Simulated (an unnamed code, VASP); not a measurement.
# Cross-check of HfMoS2O2 (1T-HfO2 under 2H-MoS2, AA') between VASP and the unnamed code, part 2 of 2

Wanted: the spread between two codes on one cell, functional and k mesh. Of the first pair: The structure shown is the start of the unnamed-code relaxation below; VASP solves that cell, so the two are compared at the walk's first step.

VASP 6.6.1 and the unnamed code.

So far: The structure; the unnamed code: relaxation, PBE with D4; VASP: single point, PBE with D4, start cell, pair 1.

## (4) Comparison

Known differences besides the potentials themselves: the unnamed code cuts the interaction across the vacuum, VASP repeats the sheet with a dipole correction (LDIPOL); the data sets hold 64 valence electrons in the unnamed code (on its default PAW (the set named soft_2) files) and 48 in VASP; the cutoff is 420 eV in the unnamed code and 520 eV in VASP. Total energies have different zeros and are not compared.

Forces (eV/Å; atoms numbered as in POSCAR):

```tsv
atom	unnamed code x, y, z	VASP x, y, z
O1	0.000, 0.000, 4.025	0.000, 0.000, 4.185
O2	0.000, 0.000, -4.016	0.000, 0.000, -4.173
Hf3	0.000, 0.000, 0.018	0.000, 0.000, 0.011
S4	0.000, 0.000, 1.420	0.000, 0.000, 1.436
S5	0.000, 0.000, -1.407	0.000, 0.000, -1.420
Mo6	0.000, 0.000, -0.040	0.000, 0.000, -0.039
```

The forces differ by 53 meV/Å r.m.s., which is 3.6 % of the r.m.s. force of 1.472 eV/Å (both taken over all components). Where the cell holds vacuum, a pressure given here is an average over it and none of the material.

## (5) the unnamed code: relaxation, PBE with D4

This run makes the geometry at which the two programs are then compared.

The structure compared here is the end of the unnamed-code relaxation.

This is the run of step 2 again, met here at its other cell.

## (6) VASP: single point, PBE with D4, relaxed cell, pair 2

The same cell, functional, mesh and smearing now go to VASP, with its own data sets.

INCAR

```
SYSTEM = HfMoS2O2
PREC = Accurate
ENCUT = 520
EDIFF = 1E-06
NELM = 120
ISMEAR = -1
SIGMA = 0.05
LREAL = .FALSE.
ALGO = Normal
GGA = PE
IVDW = 13
NBANDS = 30
LASPH = .TRUE.
LORBIT = 11
LWAVE = .FALSE.
LCHARG = .FALSE.
ISIF = 2
LDIPOL = .TRUE.
IDIPOL = 3
DIPOL = 0.5 0.5 0.319
LVHAR = .TRUE.
GGA_COMPAT = .FALSE.
EFERMI = MIDGAP
NELMDL = -8
KPAR = 2
```

POSCAR

```
HfMoS2O2
1.0
    3.2064426997      0.0000000000      0.0000000000
   -1.6032213499      2.7768608338      0.0000000000
    0.0000000000      0.0000000000     41.2623772250
O Hf S Mo
2 1 2 1
Direct
    0.6666666667      0.3333333333      0.2302491095
    0.3333333333      0.6666666667      0.2780014569
    0.0000000000      0.0000000000      0.2542027284
    0.0000000000      0.0000000000      0.3471903899
    0.0000000000      0.0000000000      0.4221731116
    0.3333333333      0.6666666667      0.3846398129
```

KPOINTS

```
Automatic mesh
0
Gamma
12 12 1
0 0 0
```

Potentials, in the order of the species: O, Hf_pv, S and Mo_sv (PBE family, release 64).

On the command line:

```console
mpirun -np 2 vasp_std
```

Numbers of over 12 decimals in the logs are rounded to 6 here.

What it wrote:

```text
[... set-up lines as in an earlier step ...]
 entering main loop
       N       E                     dE             d eps       ncg     rms          rms(c)
DAV:   1     0.412237374416E+03    0.41224E+03   -0.23030E+04  1452   0.126E+03
DAV:   2    -0.981836218690E+01   -0.42206E+03   -0.41182E+03  1586   0.303E+02
DAV:   3    -0.571518684456E+02   -0.47334E+02   -0.46896E+02  1358   0.101E+02
DAV:   4    -0.585696412786E+02   -0.14178E+01   -0.14061E+01  1440   0.181E+01
[...]
DAV:  29    -0.516381277103E+02   -0.30082E-05   -0.15777E-07   672   0.209E-03    0.587E-04
DAV:  30    -0.516381288507E+02   -0.11404E-05   -0.61379E-08   636   0.101E-03    0.498E-04
DAV:  31    -0.516381293539E+02   -0.50318E-06   -0.21143E-08   630   0.464E-04
   1 F= -.53132602E+02 E0= -.53132602E+02  d E =-.414421E-07
```

OUTCAR, selected parts (step 6):

```text
  Edisp (eV):   -1.49447

  Total      -0.84819    -0.84819    -0.54512     0.00000     0.00000     0.00000
  in kB      -3.69890    -3.69890    -2.37721     0.00000     0.00000     0.00000
  external pressure =       -3.26 kB  Pullay stress =        0.00 kB

 POSITION                                       TOTAL-FORCE (eV/Angst)
 -----------------------------------------------------------------------------------
      1.60322      0.92562      9.50063         0.000000     -0.000000      0.218381
     -0.00000      1.85124     11.47100         0.000000     -0.000000     -0.220384
      0.00000      0.00000     10.48901        -0.000000      0.000000     -0.001549
      0.00000      0.00000     14.32590        -0.000000      0.000000      0.020700
      0.00000      0.00000     17.41987        -0.000000      0.000000     -0.018601
     -0.00000      1.85124     15.87115        -0.000000      0.000000      0.001453
 -----------------------------------------------------------------------------------
    total drift:                                0.000000     -0.000000      0.000193

  FREE ENERGIE OF THE ION-ELECTRON SYSTEM (eV)
  ---------------------------------------------------
  free  energy   TOTEN  =       -53.1326019879 eV

  energy  without entropy=      -53.1326019464  energy(sigma->0) =      -53.13260197

[... 1 part as in an earlier step ...]

[... 2 further parts left out ...]
[key lines of the parts left out:]
E-fermi :  -2.2836
```

## (7) Differences

What differs besides the data sets and the points named for the pairs above, as far as they apply: the data sets hold 64 valence electrons in the unnamed code (on its default PAW (the set named soft_2) files) and 48 in VASP. Total energies have different zeros and are not compared.

Compared:

```tsv
quantity	unnamed code	VASP	difference
gap on the k mesh (eV)	1.386	1.399	-0.013
```

Forces (eV/Å; atoms numbered as in POSCAR):

```tsv
atom	unnamed code x, y, z	VASP x, y, z
O1	0.000, 0.000, 0.000	0.000, 0.000, 0.218
O2	0.000, 0.000, 0.000	0.000, 0.000, -0.220
Hf3	0.000, 0.000, 0.000	0.000, 0.000, -0.002
S4	0.000, 0.000, 0.000	0.000, 0.000, 0.021
S5	0.000, 0.000, 0.000	0.000, 0.000, -0.019
Mo6	0.000, 0.000, 0.000	0.000, 0.000, 0.001
```

The forces differ by 73 meV/Å r.m.s., where the r.m.s. force is 0.000 eV/Å in the unnamed code and 0.073 eV/Å in VASP: the atoms lie near their places of rest in the unnamed code, so a percentage would say little (all taken over all components). A gap on the mesh is an upper bound, since the band edges may lie between its points; neither run holds spin-orbit coupling, which can move the band edges of a compound of Hf. Where the cell holds vacuum, a pressure given here is an average over it and none of the material.

## (8) Outcome

```json
{
 "r.m.s. force difference (single point, PBE with D4, start cell, pair 1)": "3.6 % of the r.m.s. force",
 "r.m.s. force difference (single point, PBE with D4, relaxed cell, pair 2)": "73 meV/Å"
}
```

In words: The r.m.s. force difference is 73 meV/Å (single point, PBE with D4, relaxed cell, pair 2), beyond the 12 meV/Å picked in this series as the mark of a large difference. The data sets hold unlike numbers of valence electrons (64 in the unnamed code and 48 in VASP), so part of the differences may come from the potentials. What causes the difference of the single point, PBE with D4, start cell, pair 1 pair stays open here. What causes the difference of the single point, PBE with D4, relaxed cell, pair 2 pair stays open here. Such differences can come from data sets, numerical settings and the points named under the comparisons, not from the functional's error against experiment.

[Lines on the potential files, build, host, timing and source positions are cut from VASP's logs without a mark.]

[Logs are printed without paths, hosts, clocks, repeated set-up lines and the standing remarks that a program may print on its own settings, such as how far it seeks lower states.]

[Hosts, paths, dates, database ids (printed as entryN), source tags and the programs' standing remarks are cut or masked in the printed files.]

[VASP runs that did not converge can be left out without a line of their own.]
